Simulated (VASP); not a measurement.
Level of theory: PBE GGA with spin-orbit coupling, VASP's PBE PAW potentials (set 64) (plane waves; VASP 6.6.1).

VASP input:

### INCAR
```
SYSTEM=Tl
PREC=Accurate; ENCUT=300; LREAL=.FALSE.
LASPH=.TRUE.
EDIFF=1E-6; NELM=100; ALGO=Normal
LMAXMIX=4
ISMEAR=0; SIGMA=0.272
GGA=PE; GGA_COMPAT=.FALSE.
MAGMOM=0.0 0.0 0.0 0.0 0.0 0.0
LSORBIT=.TRUE.; LNONCOLLINEAR=.TRUE.
ISIF=2
LWAVE=.FALSE.; LCHARG=.FALSE.; LORBIT=11
```

KPOINTS:
```
Automatic
0
G
  7 7 4
```

File POSCAR:
```
Tl
1
    3.5609920000     0.0000000000     0.0000000000
   -1.7804960000     3.0839090000     0.0000000000
    0.0000000000     0.0000000000     5.7493270000
Tl
2
Direct
  0.3333330000   0.6666670000   0.2500000000
  0.6666670000   0.3333330000   0.7500000000
```

POTCAR, in this order: Tl_d (PBE.64 set). Program: vasp_ncl.

The resulting files:

OSZICAR:
```
       N       E                     dE             d eps       ncg     rms          rms(c)
DAV:   1     0.104783476053E+03    0.10478E+03   -0.10433E+04  1744   0.926E+02
DAV:   2    -0.214648647693E+01   -0.10693E+03   -0.10452E+03  1804   0.243E+02
DAV:   3    -0.502687551991E+01   -0.28804E+01   -0.28372E+01  1916   0.343E+01
DAV:   4    -0.505281789295E+01   -0.25942E-01   -0.25924E-01  1736   0.311E+00
DAV:   5    -0.505319272425E+01   -0.37483E-03   -0.37483E-03  1774   0.385E-01    0.365E+00
DAV:   6    -0.502250879696E+01    0.30684E-01   -0.59313E-02  1708   0.199E+00    0.239E+00
DAV:   7    -0.501779941934E+01    0.47094E-02   -0.71303E-03  1696   0.690E-01    0.155E+00
DAV:   8    -0.501650844963E+01    0.12910E-02   -0.71758E-03  1666   0.679E-01    0.219E-01
DAV:   9    -0.501616941213E+01    0.33904E-03   -0.16517E-03  1644   0.328E-01    0.143E-02
DAV:  10    -0.501617462751E+01   -0.52154E-05   -0.15490E-05  1796   0.348E-02    0.841E-03
DAV:  11    -0.501617739984E+01   -0.27723E-05   -0.25064E-06  1284   0.138E-02    0.351E-03
DAV:  12    -0.501617761209E+01   -0.21225E-06   -0.22979E-07   842   0.418E-03
   1 F= -.50161776E+01 E0= -.49908630E+01  d E =-.506291E-01  mag=    -0.0000    -0.0000    -0.0000
```

### OUTCAR
```
------------------------ aborting loop because EDIFF is reached ----------------------------------------
  FORCE on cell =-STRESS in cart. coord.  units (eV):
  Direction    XX          YY          ZZ          XY          YZ          ZX
  --------------------------------------------------------------------------------------
  Total       -0.3213325     -0.3213324     -0.3242260      0.0000000     -0.0000000      0.0000000
  in kB       -8.1540938     -8.1540910     -8.2275173      0.0000000     -0.0000000      0.0000000
  external PRESSURE =      -8.1785674 kB  Pullay stress =       0.0000000 kB
  volume of cell :       63.14
      direct lattice vectors                 reciprocal lattice vectors
     3.560992000  0.000000000  0.000000000     0.280820625  0.162131892  0.000000000
    -1.780496000  3.083909000  0.000000000     0.000000000  0.324263783  0.000000000
     0.000000000  0.000000000  5.749327000     0.000000000  0.000000000  0.173933401
 POSITION                                       TOTAL-FORCE (eV/Angst)
 -----------------------------------------------------------------------------------
     -0.00000      2.05594      1.43733         0.000000      0.000000      0.000000
      1.78050      1.02797      4.31200        -0.000000     -0.000000      0.000000
 -----------------------------------------------------------------------------------
    total drift:                                0.000560     -0.000324      0.000278
  FREE ENERGIE OF THE ION-ELECTRON SYSTEM (eV)
  ---------------------------------------------------
  free  energy   TOTEN  =        -5.0161776121 eV

  energy  without entropy=       -4.9655484807  energy(sigma->0) =       -4.99086305

 total charge

# of ion       s       p       d       tot
------------------------------------------
    1        1.187   0.365   9.626  11.178
    2        1.187   0.365   9.626  11.178
--------------------------------------------------
tot          2.373   0.731  19.252  22.356

 magnetization (x)

# of ion       s       p       d       tot
------------------------------------------
    1        0.000   0.000   0.000   0.000
    2        0.000  -0.000  -0.000  -0.000
--------------------------------------------------
tot          0.000   0.000  -0.000  -0.000

 magnetization (y)

# of ion       s       p       d       tot
------------------------------------------
    1        0.000  -0.000  -0.000  -0.000
    2        0.000  -0.000  -0.000  -0.000
--------------------------------------------------
tot          0.000  -0.000  -0.000  -0.000

 magnetization (z)

# of ion       s       p       d       tot
------------------------------------------
    1        0.000   0.000   0.000   0.000
    2        0.000   0.000   0.000   0.000
--------------------------------------------------
tot          0.000   0.000   0.000   0.000

 Ion:    1  E_soc:     -0.6161584

 Ion:    2  E_soc:     -0.6161584
```
(Selected blocks of OUTCAR.)

At this cut-off the stress carries a Pulay error, which pulls relaxed volumes low.

The structure comes from a computed database's Tl entry; how it stands against other phases isn't given here. The cell was not relaxed at this level. The run is one of a series of settings (GGA_COMPAT = .FALSE., LNONCOLLINEAR = .TRUE., LSORBIT = .TRUE., MAGMOM = 0.0 0.0 0.0 0.0 0.0 0.0, program vasp_ncl against the base run), some of them coarse on purpose.
